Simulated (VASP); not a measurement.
RuPb: single point with PBE

Crystal: RuPb.

```
Pb Ru
1.0
     7.52377    0.00000    0.00000
     0.00000    4.43461    0.00000
     0.00000    0.00000    5.82312
Pb Ru
4 4
Direct
  0.18033 0.24731 0.12797
  0.32196 0.75012 0.62854
  0.67933 0.24904 0.37351
  0.81955 0.74954 0.87086
  0.03460 0.25106 0.61624
  0.46585 0.75029 0.11548
  0.53601 0.24952 0.88105
  0.96343 0.75555 0.38568
```

The cell was built by a generator and needn't be a form met in nature.

```yaml
Program: VASP 6.6.1
Task: single point
Functional: PBE
Potentials_or_basis: VASP PAW PBE potentials, release 64 (Pb_d, Ru_pv)
Cutoff: 520 eV
k_mesh: 2 × 3 × 3
Occupations: gaussian, width 0.1 eV
Spin: no spin polarisation
Dipole_correction: no
Further_INCAR_settings: ALGO = Fast; EDIFF = 1e-06; NBANDS = 66
```

```json
{"Pressure": "-11.9 GPa", "Largest force": "0.885 eV/Å", "Band gap on the k mesh": "none (metal or under the smearing width)"}
```

Forces on the atoms (eV/Å):
```
Pb  -0.047  0.022 -0.140
Pb   0.014 -0.014 -0.174
Pb  -0.062  0.009  0.131
Pb   0.058  0.000  0.169
Ru  -0.566  0.046 -0.679
Ru   0.581 -0.024 -0.647
Ru  -0.560 -0.001  0.674
Ru   0.582 -0.038  0.666
```

Stress tensor (GPa, compression positive):
```
 -9.78   0.02  -0.07
  0.02 -13.36  -0.01
 -0.07  -0.01 -12.58
```

Levels at points of the mesh, in eV from the Fermi level:
```tsv
k point	band 53	band 54	band 55	band 56	band 57	band 58	band 59	band 60
(0.00, 0.00, 0.00)	-0.52	-0.49	-0.26	-0.13	0.11	0.24	0.41	1.24
(0.50, 0.00, 0.00)	-0.24	-0.24	-0.05	-0.03	0.03	0.06	0.63	0.63
```

It took 4.7 min on 1 thread of Intel(R) Xeon(R) Platinum 8375C CPU @ 2.90GHz (Ice Lake) (shared host), peak memory 0.35 GiB.

Caveat: the k mesh is coarse (spacing up to 0.47 Å⁻¹), so the values aren't converged. The run has no spin-orbit coupling, so splittings on Pb are missing.
